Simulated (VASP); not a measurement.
Method: LDA (Ceperley-Alder, Perdew-Zunger), VASP's LDA PAW potentials (set 64) (plane waves; VASP).

VASP input:

### KPOINTS
```
Automatic mesh
0
Gamma
8 8 6
0 0 0
```

File POSCAR:
```
Ge
1
    4.0578073825     0.0000000000     0.0000000000
    0.0000000000     4.0578073825     0.0000000000
    0.0000000000     0.0000000000     5.5308432514
Ge
4
Direct
  0.0000000000   0.0000000000   0.0000000000
  0.5000000000   0.0000000000   0.2500000000
  0.5000000000   0.5000000000   0.5000000000
  0.0000000000   0.5000000000   0.7500000000
```

KPOINTS_OPT:
```
k-points along high-symmetry lines
15
Line-mode
Reciprocal
  0.000000   0.000000   0.000000 ! GAMMA
  0.500000   0.500000   0.000000 ! S

  0.000000   0.000000   0.000000 ! GAMMA
  0.000000   0.000000   0.500000 ! Z

  0.000000   0.000000   0.000000 ! GAMMA
  0.500000   0.000000   0.000000 ! X

  0.000000   0.000000   0.000000 ! GAMMA
  0.000000   0.500000   0.000000 ! Y

  0.000000   0.000000   0.000000 ! GAMMA
  0.500000   0.000000   0.500000 ! U

  0.000000   0.000000   0.000000 ! GAMMA
  0.000000   0.500000   0.500000 ! T

  0.500000   0.500000   0.000000 ! S
  0.500000   0.500000   0.500000 ! R

  0.000000   0.000000   0.500000 ! Z
  0.500000   0.500000   0.500000 ! R
```

INCAR:
```
LASPH=T   ! aspherical one-centre terms
LMAXMIX=4   ! l cut-off of mixed one-centre charges
LWAVE=T
ISIF=2   ! forces and stress, cell fixed
LORBIT=11   ! lm-projected
EDIFF=1E-6
ISMEAR=1
ALGO=Normal
LREAL=F   ! projection in real space or not
PREC=Accurate
NELM=100
SIGMA=0.1   ! width (eV)
ENCUT=400   ! plane-wave cut-off (eV)
SYSTEM=Ge
LCHARG=F
```

POTCAR, in this order: Ge_d (LDA.64 set). Program: vasp_std.

Output

OUTCAR:
```
 ion  position               nearest neighbor table
   1  0.000  0.000  0.000-   2 2.46   4 2.46   4 2.46   2 2.46
   2  0.500  0.000  0.250-   1 2.46   3 2.46   3 2.46   1 2.46
   3  0.500  0.500  0.500-   2 2.46   4 2.46   2 2.46   4 2.46
   4  0.000  0.500  0.750-   1 2.46   3 2.46   1 2.46   3 2.46
  LATTYP: Found a simple tetragonal cell.
 ALAT       =     4.0578073825
 C/A-ratio  =     1.3630127628
 Subroutine PRICEL returns following result:
  LATTYP: Found a body centered tetragonal cell.
 ALAT       =     4.0578073825
 C/A-ratio  =     1.3630127628
 Subroutine GETGRP returns: Found 16 space group operations
The static configuration has the point symmetry D_2d.
 The point group associated with its full space group is D_4h.
The dynamic configuration has the point symmetry D_2d.
 Subroutine INISYM returns: Found 16 space group operations
 Subroutine IBZKPT returns following result:
 Found     60 irreducible k-points:

 Following reciprocal coordinates:
            Coordinates               Weight
  0.000000  0.000000  0.000000      1.000000
  0.125000  0.000000  0.000000      4.000000
  0.250000  0.000000  0.000000      4.000000
...
```

File OSZICAR:
```
       N       E                     dE             d eps       ncg     rms          rms(c)
DAV:   1     0.450866041158E+03    0.45087E+03   -0.25537E+04  4457   0.403E+03
DAV:   2     0.544841421924E+02   -0.39638E+03   -0.39081E+03  3976   0.758E+02
DAV:   3    -0.176691086266E+02   -0.72153E+02   -0.71630E+02  4516   0.201E+02
DAV:   4    -0.210219848024E+02   -0.33529E+01   -0.33482E+01  4423   0.524E+01
DAV:   5    -0.210897345817E+02   -0.67750E-01   -0.67721E-01  4649   0.812E+00    0.462E+00
DAV:   6    -0.208652091759E+02    0.22453E+00   -0.10762E-01  4453   0.230E+00    0.265E+00
DAV:   7    -0.207492551299E+02    0.11595E+00   -0.19035E-01  4182   0.246E+00    0.185E-01
DAV:   8    -0.207508286992E+02   -0.15736E-02   -0.13213E-02  4744   0.108E+00    0.856E-02
DAV:   9    -0.207509595272E+02   -0.13083E-03   -0.23599E-04  4846   0.103E-01    0.216E-02
DAV:  10    -0.207509526436E+02    0.68836E-05   -0.20015E-05  4943   0.615E-02    0.117E-02
DAV:  11    -0.207509525273E+02    0.11634E-06   -0.26462E-06  3391   0.183E-02
   1 F= -.20750953E+02 E0= -.20750977E+02  d E =0.745450E-04
       N       E                     dE             ncg
       N       E                     dE             ncg
```

OUTCAR:
```
------------------------ aborting loop because EDIFF is reached ----------------------------------------
  FORCE on cell =-STRESS in cart. coord.  units (eV):
  Direction    XX          YY          ZZ          XY          YZ          ZX
  --------------------------------------------------------------------------------------
  Total       -1.4687029     -1.4687029     -0.1336605      0.0000000     -0.0000000      0.0000000
  in kB      -25.8386797    -25.8386797     -2.3514702      0.0000000     -0.0000000      0.0000000
  external PRESSURE =     -18.0096099 kB  Pullay stress =       0.0000000 kB
  volume of cell :       91.07
      direct lattice vectors                 reciprocal lattice vectors
     4.057807383  0.000000000  0.000000000     0.246438509  0.000000000  0.000000000
     0.000000000  4.057807383  0.000000000     0.000000000  0.246438509  0.000000000
     0.000000000  0.000000000  5.530843251     0.000000000  0.000000000  0.180804256
 POSITION                                       TOTAL-FORCE (eV/Angst)
 -----------------------------------------------------------------------------------
      0.00000      0.00000      0.00000        -0.000000     -0.000000      0.000000
      2.02890      0.00000      1.38271        -0.000000      0.000000     -0.000000
      2.02890      2.02890      2.76542         0.000000      0.000000      0.000000
      0.00000      2.02890      4.14813         0.000000      0.000000      0.000000
 -----------------------------------------------------------------------------------
    total drift:                                0.000000      0.000000      0.000000
  FREE ENERGIE OF THE ION-ELECTRON SYSTEM (eV)
  ---------------------------------------------------
  free  energy   TOTEN  =       -20.7509525273 eV

  energy  without entropy=      -20.7510270723  energy(sigma->0) =      -20.75097738

 total charge

# of ion       s       p       d       tot
------------------------------------------
    1        1.143   1.256  10.021  12.420
    2        1.143   1.256  10.021  12.420
    3        1.143   1.256  10.021  12.420
    4        1.143   1.256  10.021  12.420
--------------------------------------------------
tot          4.570   5.024  40.085  49.680
```
(Selected blocks of OUTCAR.)

The compound is Ge in the diamond structure. This cell is a film held at an in-plane strain of +2 % and +2 %.
